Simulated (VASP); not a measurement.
All values below come from LDA (Ceperley-Alder, Perdew-Zunger), VASP's LDA PAW potentials (set 64) (plane waves; VASP 6.6.1).

VASP ran on this input.

**KPOINTS**
```
K-points
0
G
 6 6 6
0 0 0
```

POSCAR:
```
CdCl2
1
    1.8857008662     1.0887102499     5.6268274005
   -1.8857008662     1.0887102499     5.6268274005
    0.0000000000    -2.1774196000     5.6268274144
Cd Cl
1 2
Direct
  0.0000000000   0.0000000000   0.0000000000
  0.7512886508   0.7512886508   0.7512886508
  0.2487113492   0.2487113492   0.2487113492
```

### INCAR
```
LREAL  =  .FALSE.   ! projection in real space or not
NSW  =  60   ! most ionic steps
ALGO  =  Normal   ! blocked Davidson
SIGMA  =  0.05
EDIFF  =  1E-6
ISMEAR  =  0
LWAVE  =  .FALSE.
SYSTEM  =  CdCl2
PREC  =  Accurate
LMAXMIX  =  4
IBRION  =  2   ! conjugate gradients
LCHARG  =  .FALSE.
EDIFFG  =  -0.02   ! ionic stop
LASPH  =  .TRUE.   ! aspherical one-centre terms
NELM  =  100   ! most electronic steps
ENCUT  =  400   ! plane-wave cut-off (eV)
ISIF  =  3
```

POTCAR, in this order: Cd Cl (LDA.64 set). Program: vasp_std.

### Question
What does the run give for the energy per atom (σ→0), volume per atom, band gap (on the k-mesh)?

### Answer

* **energy per atom (σ→0)**: -297.4 kJ/mol of atoms
* **band gap (on the k-mesh)**: 3.30 eV
* **volume per atom**: 22.98 Å^3/atom

**OSZICAR**
```
...
       N       E                     dE             d eps       ncg     rms          rms(c)
DAV:   1    -0.924734091774E+01   -0.17805E-02   -0.40447E-02  1122   0.225E+00    0.292E-01
DAV:   2    -0.924590107533E+01    0.14398E-02   -0.39356E-03  1229   0.789E-01    0.112E-01
DAV:   3    -0.924573326165E+01    0.16781E-03   -0.49358E-04  1236   0.228E-01    0.939E-02
DAV:   4    -0.924571196002E+01    0.21302E-04   -0.27715E-05  1196   0.463E-02    0.120E-02
DAV:   5    -0.924571090239E+01    0.10576E-05   -0.35482E-06  1176   0.236E-02    0.397E-03
DAV:   6    -0.924571095769E+01   -0.55308E-07   -0.47138E-07   564   0.677E-03
   3 F= -.92457110E+01 E0= -.92457110E+01  d E =-.603756E-03
```

The structure comes from a computed database's CdCl2 entry (R-3m); how it stands against other phases isn't given here. This run relaxes it. Symmetry was kept, so distortions that lower it aren't found. The start is the result of an earlier pass.
